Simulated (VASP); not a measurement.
# PbS2 in VASP: notebook

PbS2 is run at these levels: LDA; tasks: single point.

All numbers are computed with VASP 6.6.1; they aren't measurements. Logs are shortened: lines on timing, memory, paths and dates and some standing lists are left out, and cuts for length are marked.

## 1. The cell of the first run

The cell holds a sheet with vacuum, 3 atoms: a = 3.820 Å, b = 3.820 Å, c = 20.000 Å, α = 90.00°, β = 90.00°, γ = 120.00°.

## 2. Single point, LDA

Input file INCAR:

```
PREC = Accurate
ENCUT = 520
EDIFF = 1E-6
ISMEAR = 0
SIGMA = 0.1
LREAL = False
LASPH = True
NELM = 80
ALGO = Normal
ISIF = 2
LWAVE = False
LCHARG = False
LDIPOL = True
IDIPOL = 3
DIPOL = 0.5 0.5 0.500
GGA = CA
NBANDS = 20
```

Input file KPOINTS:

```
regular mesh
0
Gamma
  6 6 1
```

Input file POSCAR:

```
PbS2
1.0
    3.8200000000      0.0000000000      0.0000000000
   -1.9100000000      3.3082200000      0.0000000000
    0.0000000000      0.0000000000     20.0000000000
Pb S
1 2
Direct
    0.3333330000      0.6666670000      0.5000000000
    0.6666670000      0.3333330000      0.5775000000
    0.6666670000      0.3333330000      0.4225000000
```

Potentials or basis: VASP PAW LDA potentials, release 64 (Pb_d, S).

Started as:

```
> cat potpaw_LDA.64/Pb_d/POTCAR potpaw_LDA.64/S/POTCAR > POTCAR
> mpirun -np 1 vasp_std > vasp.out
```

OUTCAR:

```text
PREC = Accurate
   ENCUT = 520
   EDIFF = 1E-6
   ISMEAR = 0
   LREAL = False
   LASPH = True
   NELM = 80
   ISIF = 2
   GGA = CA

 ion  position               nearest neighbor table
   1  0.333  0.667  0.500-   2 2.70   3 2.70   2 2.70   3 2.70   2 2.70   3 2.70
   2  0.667  0.333  0.578-   1 2.70   1 2.70   1 2.70
   3  0.667  0.333  0.422-   1 2.70   1 2.70   1 2.70

  LATTYP: Found a hexagonal cell.
 ALAT       =     3.8200000000
 C/A-ratio  =     5.2356020942

  Lattice vectors:

 A1 = (   3.8200000000,   0.0000000000,   0.0000000000)
 A2 = (  -1.9100000000,   3.3082200000,   0.0000000000)
 A3 = (   0.0000000000,   0.0000000000,  20.0000000000)

Analysis of symmetry for initial positions (statically):
=====================================================================
 Subroutine PRICEL returns:
 Original cell was already a primitive cell.

 Routine SETGRP: Setting up the symmetry group for a
 hexagonal supercell.

 Subroutine GETGRP returns: Found 12 space group operations
 (whereof 12 operations were pure point group operations)
 out of a pool of 24 trial point group operations.

The static configuration has the point symmetry D_3h.

Analysis of symmetry for dynamics (positions and initial velocities):
=====================================================================
 Subroutine PRICEL returns:
 Original cell was already a primitive cell.

 Routine SETGRP: Setting up the symmetry group for a
 hexagonal supercell.

 Subroutine GETGRP returns: Found 12 space group operations
 (whereof 12 operations were pure point group operations)
 out of a pool of 24 trial point group operations.

The dynamic configuration has the point symmetry D_3h.

 Subroutine INISYM returns: Found 12 space group operations
 (whereof 12 operations are pure point group operations),
 and found     1 'primitive' translations

----------------------------------------------------------------------------------------

                                     Primitive cell

  volume of cell :     252.7480

  direct lattice vectors                    reciprocal lattice vectors
     3.820000000  0.000000000  0.000000000     0.261780105  0.151138679  0.000000000
    -1.910000000  3.308220000  0.000000000     0.000000000  0.302277358  0.000000000
     0.000000000  0.000000000 20.000000000     0.000000000  0.000000000  0.050000000

  length of vectors
     3.820000000  3.820002561 20.000000000     0.302277560  0.302277358  0.050000000

  position of ions in fractional coordinates (direct lattice)
     0.333333000  0.666667000  0.500000000
     0.666667000  0.333333000  0.577500000
     0.666667000  0.333333000  0.422500000

  ion indices of the primitive-cell ions
   primitive index   ion index
                 1           1
                 2           2
                 3           3

----------------------------------------------------------------------------------------

 KPOINTS: regular mesh

Automatic generation of k-mesh.
 Grid dimensions read from file:
 generate k-points for:    6    6    1

 Generating k-lattice:

  Cartesian coordinates                     Fractional coordinates (reciprocal lattice)
     0.043630017  0.025189780  0.000000000     0.166666667 -0.000000000  0.000000000
     0.000000000  0.050379560  0.000000000     0.000000000  0.166666667  0.000000000
     0.000000000  0.000000000  0.050000000     0.000000000  0.000000000  1.000000000

  Length of vectors
     0.050379593  0.050379560  0.050000000

  Shift w.r.t. Gamma in fractional coordinates (k-lattice)
     0.000000000  0.000000000  0.000000000

 Subroutine IBZKPT returns following result:
 ===========================================

 Found      7 irreducible k-points:

 Following reciprocal coordinates:
            Coordinates               Weight
  0.000000  0.000000  0.000000      1.000000
  0.166667  0.000000  0.000000      6.000000
  0.333333  0.000000  0.000000      6.000000
  0.500000  0.000000  0.000000      3.000000
  0.166667  0.166667  0.000000      6.000000
  0.333333  0.166667  0.000000     12.000000
  0.333333  0.333333  0.000000      2.000000
   k-points           NKPTS =      7   k-points in BZ     NKDIM =      7   number of bands    NBANDS=     20
   number of dos      NEDOS =    301   number of ions     NIONS =      3
   total plane-waves  NPLWV = 117600
   dimension x,y,z NGX =    28 NGY =   28 NGZ =  150
   dimension x,y,z NGXF=    56 NGYF=   56 NGZF=  300
   ions per type =               1   2
   NGX,Y,Z   is equivalent  to a cutoff of  12.19, 12.19, 12.47 a.u.
   NGXF,Y,Z  is equivalent  to a cutoff of  24.37, 24.37, 24.94 a.u.
 SYSTEM =  unknown system
   PREC   = accura    normal or accurate (medium, high low for compatibility)
   ISTART =      0    job   : 0-new  1-cont  2-samecut
   ICHARG =      2    charge: 1-file 2-atom 10-const
   ISPIN  =      1    spin polarized calculation?
   LNONCOLLINEAR =      F non collinear calculations
   LSORBIT =      F    spin-orbit coupling
   LASPH  =      T    aspherical Exc in radial PAW
   ENCUT  =  520.0 eV  38.22 Ry    6.18 a.u.   7.10  7.10 37.19*2*pi/ulx,y,z
   NELM   =     80;   NELMIN=  2; NELMDL= -5     # of ELM steps
   EDIFF  = 0.1E-05   stopping-criterion for ELM
   LREAL  =      F    real-space projection
   EDIFFG = 0.1E-04   stopping-criterion for IOM
   NSW    =      0    number of steps for IOM
   IBRION =     -1    ionic relax: 0-MD 1-quasi-New 2-CG
   NFREE  =      0    steps in history (QN), initial steepest desc. (CG)
   ISIF   =      2    stress and relaxation
   ISYM   =      2    0-nonsym 1-usesym 2-fastsym
   POTIM  = 0.5000    time-step for ionic-motion
   TEBEG  =    0.0;   TEEND  =   0.0 temperature during run
   PSTRESS=    0.0 pullay stress
   NELECT =      26.0000    total number of electrons
   NUPDOWN=      -1.0000    fix difference up-down
   EMIN   =  10.00;   EMAX   =-10.00  energy-range for DOS
   EFERMI =   0.00;   METHOD = LEGACY
   ISMEAR =     0;   SIGMA  =   0.10  broadening in eV -4-tet -1-fermi 0-gaus
   EFERMI_NEDOS =   21; number of points for ismear=-14 and -15
   IALGO  =     38    algorithm
   IMIX   =      4    mixing-type and parameters
     AMIX     =   0.40;   BMIX     =  1.00
     AMIX_MAG =   1.60;   BMIX_MAG =  1.00
  volume/ion in A,a.u.               =      84.25       568.54
  Fermi-wavevector in a.u.,A,eV,Ry     =   0.767073  1.449558  8.005682  0.588401
  Thomas-Fermi vector in A             =   1.867550
   LORBIT       =      0    0 simple, 1 ext, 2 COOP (PROOUT), +10 PAW based schemes
   GGA     = CA    functional components
   LHFCALC =     F    Hartree Fock is set to
   AEXX    =    0.0000 exact exchange contribution
   IVDW    =     0    specifies the selected vdW correction
   LEPSILON=     F    determine dielectric tensor
   LRPA    =     F    only Hartree local field effects (RPA)
 non-spin polarized calculation
 Gauss-broadening in eV      SIGMA  =   0.10
  energy-cutoff  :      520.00
  volume of cell :      252.75
 maximum number of plane-waves:      6867
   NGX = 15   NGY = 15   NGZ = 75

 dipolmoment           0.000000      0.000000      0.000000 electrons x Angstroem

 number of electron      26.0000004 magnetization

 dipolmoment           0.000000      0.000000     -0.000000 electrons x Angstroem

 Free energy of the ion-electron system (eV)
  ---------------------------------------------------
  ext. energy  EPLUGINS =         0.00000000
  ---------------------------------------------------
  free energy    TOTEN  =       -12.54865250 eV

  energy without entropy =      -12.52928420  energy(sigma->0) =      -12.53896835

 E-fermi :  -3.3658     XC(G=0):  -3.3733

 val. band max:       -3.4061638074   @ k =   0.5000   0.0000   0.0000
 cond. band min:      -3.3461988480   @ k =   0.3333   0.3333   0.0000
 fundamental gap:      0.0599649594
 Fermi energy:        -3.3658048546

 k-point     1 :       0.0000    0.0000    0.0000
  band No.  band energies     occupation
      1     -20.1035      2.00000
      2     -20.1035      2.00000
      3     -20.0165      2.00000
      4     -19.9781      2.00000
      5     -19.9781      2.00000
      6     -17.1700      2.00000
[... 12 lines left out ...]
     19       2.9587      0.00000
     20       3.5935      0.00000

 k-point     2 :       0.1667    0.0000    0.0000
  band No.  band energies     occupation
      1     -20.1341      2.00000
      2     -20.0681      2.00000
      3     -20.0284      2.00000
      4     -19.9869      2.00000
      5     -19.9848      2.00000
      6     -16.8688      2.00000
[... 12 lines left out ...]
     19       3.2285      0.00000
     20       3.9149      0.00000

 k-point     3 :       0.3333    0.0000    0.0000
  band No.  band energies     occupation
      1     -20.1903      2.00000
      2     -20.1218      2.00000
      3     -19.9982      2.00000
      4     -19.9962      2.00000
      5     -19.9344      2.00000
      6     -16.0842      2.00000
[... 12 lines left out ...]
     19       3.9654      0.00000
     20       4.9241      0.00000

 k-point     4 :       0.5000    0.0000    0.0000
  band No.  band energies     occupation
      1     -20.2172      2.00000
      2     -20.1654      2.00000
      3     -20.0049      2.00000
      4     -19.9596      2.00000
      5     -19.9100      2.00000
      6     -15.5017      2.00000
[... 12 lines left out ...]
     19       5.1039      0.00000
     20       5.3484      0.00000

 k-point     5 :       0.1667    0.1667    0.0000
  band No.  band energies     occupation
      1     -20.1589      2.00000
      2     -20.0936      2.00000
      3     -20.0368      2.00000
      4     -20.0007      2.00000
      5     -19.9429      2.00000
      6     -16.3168      2.00000
[... 12 lines left out ...]
     19       3.6985      0.00000
     20       4.5885      0.00000

 k-point     6 :       0.3333    0.1667    0.0000
  band No.  band energies     occupation
      1     -20.1807      2.00000
      2     -20.1507      2.00000
      3     -20.0201      2.00000
      4     -19.9952      2.00000
      5     -19.9132      2.00000
      6     -15.5357      2.00000
[... 12 lines left out ...]
     19       4.5432      0.00000
     20       5.4563      0.00000

 k-point     7 :       0.3333    0.3333    0.0000
  band No.  band energies     occupation
      1     -20.1538      2.00000
      2     -20.1490      2.00000
      3     -20.0421      2.00000
      4     -20.0128      2.00000
      5     -19.9129      2.00000
      6     -15.2009      2.00000
[... 12 lines left out ...]
     19       4.8342      0.00000
     20       5.2524      0.00000

------------------------ aborting loop because EDIFF is reached ----------------------------------------

 vacuum level on the upper side and lower side of the slab       (xc-potential included)        -0.010        -0.010

  FORCE on cell =-STRESS in cart. coord.  units (eV):
  Direction    XX          YY          ZZ          XY          YZ          ZX
  --------------------------------------------------------------------------------------
  -------------------------------------------------------------------------------------
  Total       -1.5670189     -1.5670217      2.8050897      0.0000000      0.0000000      0.0000000
  in kB       -9.9333805     -9.9333982     17.7815491      0.0000000      0.0000000      0.0000000
  external PRESSURE =      -0.6950765 kB  Pullay stress =       0.0000000 kB

 VOLUME and BASIS-vectors are now :
 -----------------------------------------------------------------------------
  energy-cutoff  :      520.00
  volume of cell :      252.75
      direct lattice vectors                 reciprocal lattice vectors
     3.820000000  0.000000000  0.000000000     0.261780105  0.151138679  0.000000000
    -1.910000000  3.308220000  0.000000000     0.000000000  0.302277358  0.000000000
     0.000000000  0.000000000 20.000000000     0.000000000  0.000000000  0.050000000

 POSITION                                       TOTAL-FORCE (eV/Angst)
 -----------------------------------------------------------------------------------
     -0.00000      2.20548     10.00000        -0.000000      0.000000      0.000000
      1.91000      1.10274     11.55000         0.000000     -0.000000      0.913834
      1.91000      1.10274      8.45000         0.000000     -0.000000     -0.913834
 -----------------------------------------------------------------------------------
    total drift:                               -0.000770      0.000452      0.000000

  FREE ENERGIE OF THE ION-ELECTRON SYSTEM (eV)
  ---------------------------------------------------
  free  energy   TOTEN  =       -12.5486525028 eV

  energy  without entropy=      -12.5292841975  energy(sigma->0) =      -12.53896835

 vacuum level on the upper side and lower side of the slab         3.169         3.169
```

Wall time 55 s (1 thread of Intel Xeon 6975P-C (Granite Rapids), shared host); peak memory 0.27 GiB.

Results:

```yaml
Free_energy: -12.5487 eV
Largest_force: 0.914 eV/Å
Band_gap_on_the_k_mesh: zero (band 13 reaches -3.35 eV, above the bottom of band 14 at -3.74 eV)
```

Forces on the atoms (eV/Å):
```
Pb   0.000  0.000  0.000
S    0.000  0.000  0.914
S    0.000  0.000 -0.914
```

Caveat: spin-orbit coupling is left out, which moves the levels of the heavy elements.

## 3. Single point, LDA

This run uses another cell than the first one, of 116.15 Å³/atom, 1.379 times its volume.

Input file INCAR:

```
  ALGO = Normal
  DIPOL = 0.5 0.5 0.333
  EDIFF = 1E-7
  ENCUT = 520
  IDIPOL = 3
  ISIF = 2
  ISMEAR = 0
  LASPH = True
  LCHARG = True
  LDIPOL = True
  LELF = True
  LREAL = False
  LVACPOTAV = True
  LVHAR = True
  LWAVE = False
  NBANDS = 20
  NELM = 60
  PREC = Accurate
  SIGMA = 0.1
```

Input file KPOINTS:

```
k-points
0
Gamma
  6 6 1
```

Input file POSCAR:

```
PbS2
1.0
    3.6621856674      0.0000000000      0.0000000000
   -1.8310928337      3.1715458214      0.0000000000
    0.0000000000      0.0000000000     30.0000000000
Pb S
1 2
Direct
    0.3333333333      0.6666666667      0.3333333333
    0.6666666667      0.3333333333      0.3886995633
    0.6666666667      0.3333333333      0.2779671034
```

Potentials or basis: VASP PAW LDA potentials, release 64 (Pb_d, S).

Started as:

```
> cat potpaw_LDA.64/Pb_d/POTCAR potpaw_LDA.64/S/POTCAR > POTCAR
> mpirun -np 1 vasp_std > vasp.out
```

Wall time 90 s (1 thread of Intel Xeon 6975P-C (Granite Rapids), shared host); peak memory 0.33 GiB.

It converged, with:

```yaml
Free_energy: -12.7258 eV
Largest_force: 0.013 eV/Å
Band_gap_on_the_k_mesh: 0.07 eV, indirect (least direct gap 0.36 eV)
Ionisation_potential_of_the_upper_face: 6.60 eV
```

Forces on the atoms (eV/Å):
```
Pb   0.000  0.000  0.000
S    0.000  0.000 -0.013
S    0.000  0.000  0.013
```

Levels at points of the mesh, in eV from the valence-band top:
```tsv
k point	band 11	band 12	band 13	band 14	band 15	band 16
(0.00, 0.00, 0.00)	-0.58	0.00	0.00	0.42	4.39	5.35
(0.50, 0.00, 0.00)	-2.05	-0.45	-0.29	0.07	3.04	4.83
```

Caveat: spin-orbit coupling is left out, which moves the levels of the heavy elements.

(Part 1 of 2 ends here.)
